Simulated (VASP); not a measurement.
Level of theory: PBEsol GGA with spin-orbit coupling, VASP's PBE PAW potentials (set 64) (plane waves; VASP).

VASP ran on this input.

File POSCAR:
```
YSi2
1
    2.7946040000    -2.7934050000     0.0000000000
    2.7946040000     2.7934050000     0.0000000000
   -2.6914060000     0.0000000000     7.2819870000
Y Si
2 4
Direct
  0.6255400000   0.3744600000   0.7500000000
  0.3744600000   0.6255400000   0.2500000000
  0.0429900000   0.7914100000   0.5851300000
  0.9570100000   0.2085900000   0.4148700000
  0.2085900000   0.9570100000   0.9148700000
  0.7914100000   0.0429900000   0.0851300000
```

### KPOINTS
```
Automatic mesh
0
Gamma
7 7 4
0 0 0
```

**INCAR**
```
# general
SYSTEM         =  YSi2
PREC           =  Accurate
ENCUT          =  300   # plane-wave cut-off (eV)
LREAL          =  .FALSE.
LASPH          =  .TRUE.   # aspherical one-centre terms

# electronic loop
EDIFF          =  1E-6   # SCF stop (eV)
NELM           =  100   # most electronic steps
ALGO           =  Normal   # blocked Davidson
LMAXMIX        =  4   # l cut-off of mixed one-centre charges

# smearing
ISMEAR         =  0
SIGMA          =  0.136   # width (eV)

# functional
GGA            =  PS
GGA_COMPAT     =  .FALSE.

# spin
MAGMOM         =  0.0 0.0 0.0 0.0 0.0 0.0 0.0 0.0 0.0 0.0 0.0 0.0 0.0 0.0 0.0 0.0 0.0 0.0
LSORBIT        =  .TRUE.
LNONCOLLINEAR  =  .TRUE.

# ions
ISIF           =  2

# output
LWAVE          =  .FALSE.
LCHARG         =  .FALSE.
LORBIT         =  11
```

POTCAR, in this order: Y_sv Si (PBE.64 set). Program: vasp_ncl.

Output

File OSZICAR:
```
       N       E                     dE             d eps       ncg     rms          rms(c)
DAV:   1     0.137003160686E+03    0.13700E+03   -0.12793E+04  5528   0.102E+03
DAV:   2    -0.277976061677E+02   -0.16480E+03   -0.16039E+03  6426   0.268E+02
DAV:   3    -0.412968730139E+02   -0.13499E+02   -0.13226E+02  8080   0.541E+01
DAV:   4    -0.423016116654E+02   -0.10047E+01   -0.99974E+00  8240   0.138E+01
DAV:   5    -0.423348964448E+02   -0.33285E-01   -0.33261E-01  7454   0.242E+00    0.374E+01
DAV:   6    -0.406660920059E+02    0.16688E+01   -0.37171E+00  6208   0.863E+00    0.249E+01
DAV:   7    -0.405891910091E+02    0.76901E-01   -0.35052E+00  7578   0.784E+00    0.798E+00
DAV:   8    -0.405128224960E+02    0.76369E-01   -0.56345E-01  7104   0.296E+00    0.281E+00
DAV:   9    -0.404941799821E+02    0.18643E-01   -0.31554E-01  6796   0.255E+00    0.130E+00
DAV:  10    -0.404894046739E+02    0.47753E-02   -0.63808E-02  6200   0.112E+00    0.558E-01
DAV:  11    -0.404888175498E+02    0.58712E-03   -0.39481E-03  7016   0.376E-01    0.220E-01
DAV:  12    -0.404888461594E+02   -0.28610E-04   -0.82022E-04  7840   0.115E-01    0.987E-02
DAV:  13    -0.404888468032E+02   -0.64382E-06   -0.21705E-05  6874   0.250E-02    0.646E-02
DAV:  14    -0.404888438201E+02    0.29831E-05   -0.38242E-05  6506   0.401E-02    0.296E-02
DAV:  15    -0.404888444677E+02   -0.64762E-06   -0.29136E-06  6330   0.825E-03
   1 F= -.40488844E+02 E0= -.40476041E+02  d E =-.256071E-01  mag=     0.0000    -0.0000     0.0000
```

### OUTCAR
```
------------------------ aborting loop because EDIFF is reached ----------------------------------------
  FORCE on cell =-STRESS in cart. coord.  units (eV):
  Direction    XX          YY          ZZ          XY          YZ          ZX
  --------------------------------------------------------------------------------------
  Total       -0.9876396     -0.8564926     -0.7549036      0.0000000      0.0000000     -0.1713217
  in kB      -13.9179411    -12.0698019    -10.6381969      0.0000000      0.0000000     -2.4142865
  external PRESSURE =     -12.2086466 kB  Pullay stress =       0.0000000 kB
  volume of cell :      113.69
      direct lattice vectors                 reciprocal lattice vectors
     2.794604000 -2.793405000  0.000000000     0.178916226 -0.178993021  0.066127034
     2.794604000  2.793405000  0.000000000     0.178916226  0.178993021  0.066127034
    -2.691406000  0.000000000  7.281987000     0.000000000  0.000000000  0.137325156
 POSITION                                       TOTAL-FORCE (eV/Angst)
 -----------------------------------------------------------------------------------
      0.77605     -0.70137      5.46149        -0.000000      0.036254      0.000000
      2.12175      0.70137      1.82050         0.000000     -0.036254      0.000000
      0.75700      2.09064      4.26091        -0.034062     -0.013685      0.122490
      2.14081     -2.09064      3.02108         0.034062      0.013685     -0.122490
      0.79510      2.09064      6.66207         0.034062     -0.013685     -0.122490
      2.10270     -2.09064      0.61992        -0.034062      0.013685      0.122490
 -----------------------------------------------------------------------------------
    total drift:                               -0.000000     -0.000000     -0.000000
  FREE ENERGIE OF THE ION-ELECTRON SYSTEM (eV)
  ---------------------------------------------------
  free  energy   TOTEN  =       -40.4888444677 eV

  energy  without entropy=      -40.4632373609  energy(sigma->0) =      -40.47604091

 total charge

# of ion       s       p       d       f       tot
--------------------------------------------------
    1        2.152   6.302   1.126   0.041   9.620
    2        2.152   6.302   1.126   0.041   9.620
    3        0.769   0.912   0.000   0.000   1.681
    4        0.769   0.912   0.000   0.000   1.681
    5        0.769   0.912   0.000   0.000   1.681
    6        0.769   0.912   0.000   0.000   1.681
--------------------------------------------------
tot          7.378  16.254   2.252   0.082  25.965

 magnetization (x)

# of ion       s       p       d       f       tot
--------------------------------------------------
    1        0.000   0.000   0.000   0.000   0.000
    2        0.000   0.000   0.000   0.000   0.000
    3       -0.000   0.000   0.000   0.000  -0.000
    4       -0.000   0.000   0.000   0.000  -0.000
    5        0.000  -0.000   0.000   0.000   0.000
    6        0.000  -0.000   0.000   0.000   0.000
--------------------------------------------------
tot          0.000  -0.000   0.000   0.000  -0.000

 magnetization (y)

# of ion       s       p       d       f       tot
--------------------------------------------------
    1        0.000  -0.000  -0.000  -0.000  -0.000
    2        0.000  -0.000  -0.000  -0.000  -0.000
    3        0.000   0.000   0.000   0.000   0.000
    4        0.000   0.000   0.000   0.000   0.000
    5        0.000   0.000   0.000   0.000   0.000
    6        0.000   0.000   0.000   0.000   0.000
--------------------------------------------------
tot          0.000  -0.000  -0.000  -0.000  -0.000

 magnetization (z)

# of ion       s       p       d       f       tot
--------------------------------------------------
    1        0.000   0.000   0.000   0.000   0.000
    2        0.000   0.000   0.000   0.000   0.000
    3        0.000   0.000   0.000   0.000   0.000
    4        0.000   0.000   0.000   0.000   0.000
    5       -0.000  -0.000   0.000   0.000  -0.000
    6       -0.000  -0.000   0.000   0.000  -0.000
--------------------------------------------------
tot          0.000   0.000   0.000   0.000   0.000

 Ion:    1  E_soc:     -0.0971525

 Ion:    2  E_soc:     -0.0971525

 Ion:    3  E_soc:     -0.0004401

 Ion:    4  E_soc:     -0.0004401

 Ion:    5  E_soc:     -0.0004401

 Ion:    6  E_soc:     -0.0004401
```
(Selected blocks of OUTCAR.)

At this cut-off the stress carries a Pulay error, which pulls relaxed volumes low.

The structure comes from a computed database's YSi2 entry; how it stands against other phases isn't given here. The cell was not relaxed at this level. The run is one of a series of settings (GGA_COMPAT = .FALSE., LNONCOLLINEAR = .TRUE., LSORBIT = .TRUE., MAGMOM = 0.0 0.0 0.0 0.0 0.0 0.0 0.0 0.0 0.0 0.0 0.0 0.0 0.0 0.0 0.0 0.0 0.0 0.0, program vasp_ncl against the base run), some of them coarse on purpose.
